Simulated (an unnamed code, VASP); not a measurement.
**Sn4Sb4P (a cell with a defect) in VASP and in the unnamed code**

File INCAR:

```
ALGO     = Fast           # electronic algorithm
EDIFF    = 1E-6           # SCF threshold, eV
ENCUT    = 520            # plane-wave cutoff, eV
GGA      = PE             # functional
ISIF     = 2              # what is computed and relaxed
ISMEAR   = -1             # smearing method
LASPH    = True           # aspherical terms in the spheres
LCHARG   = False          # write CHGCAR
LREAL    = False          # projectors in reciprocal space
LWAVE    = False          # write WAVECAR
NBANDS   = 50             # bands
NELM     = 100            # most SCF steps
PREC     = Accurate       # precision mode
SIGMA    = 0.1            # smearing width, eV
```

Contents of KPOINTS:

```
k-points
0
Gamma
  3 3 3
```

Contents of POSCAR:

```
Sn4Sb4P
1.0
    6.2208500000      0.0198970000      0.0970720000
    0.0872140000      6.2831420000      0.0552880000
    0.1645920000      0.1217050000      6.0816400000
Sn Sb P
4 4 1
Direct
    0.9977050000      0.9991760000      0.9976190000
    0.5007640000      0.4960040000      0.9946560000
    0.0030990000      0.5035500000      0.5124910000
    0.5163740000      0.0075630000      0.5201120000
    0.5013010000      0.4977580000      0.5024230000
    0.9919270000      0.9957830000      0.4979430000
    0.4970630000      0.9933450000      0.9995660000
    0.9860300000      0.4929970000      0.0063010000
    0.7249570000      0.7605860000      0.2197970000
```

Input for the unnamed code:

```yaml
crystal:
  lattice:
    - [6.22085, 0.019897, 0.097072]
    - [0.087214, 6.283142, 0.055288]
    - [0.164592, 0.121705, 6.08164]
  atoms:
    - { symbol: Sn, position: [0.997705, 0.999176, 0.997619] }
    - { symbol: Sn, position: [0.500764, 0.496004, 0.994656] }
    - { symbol: Sn, position: [0.003099, 0.50355, 0.512491] }
    - { symbol: Sn, position: [0.516374, 0.007563, 0.520112] }
    - { symbol: Sb, position: [0.501301, 0.497758, 0.502423] }
    - { symbol: Sb, position: [0.991927, 0.995783, 0.497943] }
    - { symbol: Sb, position: [0.497063, 0.993345, 0.999566] }
    - { symbol: Sb, position: [0.98603, 0.492997, 0.006301] }
    - { symbol: P, position: [0.724957, 0.760586, 0.219797] }
kpoints:
  mp_grid: { grid: [3, 3, 3], shift: [0.0, 0.0, 0.0] }
magnetization:
  spin_polarized: false
scf:
  occupations: { method: fermi_dirac }
  lower_state_search: "off"
  max_iter: 200
hamiltonian:
  pseudopotentials: { kind: paw }
  xc: pbe
basis:
  ecutwfc: 420
  fft_grid_basis: typed
output:
  forces: true
  stress: true
  eigenvalues: true
  bader: true
  populations: true
  elf: true
  write_potential: true
  volumetric_format: npy
  dos:
    e_range: [-12, 8]
    de: 0.05
    projected: { site_lists: { P: [P], Sb: [Sb], Sn: [Sn] } }
  write_density: true
checkpoint:
  read: saved_state
```

The cell was built by a generator and needn't be a form met in nature.

Alike in both runs: task single point; functional PBE; k mesh 3 × 3 × 3; no spin polarisation.

|  | VASP | unnamed code |
| --- | --- | --- |
| version | VASP 6.6.1 | unnamed code |
| potentials or method | VASP PAW PBE potentials, release 64 (Sn_d, Sb, P) | PAW plane waves |
| plane-wave cutoff (eV) | 520 | 420 |
| occupations | fermi-dirac, width 0.1 eV | fermi-dirac |
| valence electrons in the cell | 81 | 121 |

```csv
,VASP,unnamed code,unnamed code less VASP
pressure (GPa),8.0,8.0,0.00
largest component of the traceless stress (GPa),2.34,2.34,-0.002
rms of the force components (eV/Å),0.694,0.685,-0.0088
```

Atom by atom the forces differ by 0.013 eV/Å (rms over components). The two sets of potentials don't hold the same shells in valence.

The runs have no spin-orbit coupling, so splittings on Sb are missing.

Time and hardware:

|  | VASP | unnamed code |
| --- | --- | --- |
| wall time | not given | 93 s |
| run on | 1 core | 2 threads |
| processor | Intel Xeon Platinum 8488C (Sapphire Rapids) | Arm Neoverse N1 |
| launch command | `mpirun -np 1 vasp_std > vasp.out` | `dft run input.yaml --threads 2 --pin off --max-ram 2560MiB --backend cpu --events-out ev --progress --plain --runs-dir out` |

Each run was timed once on a host shared with other jobs, which can slow it. A run may also have computed things that aren't shown. The unnamed code was a development build.
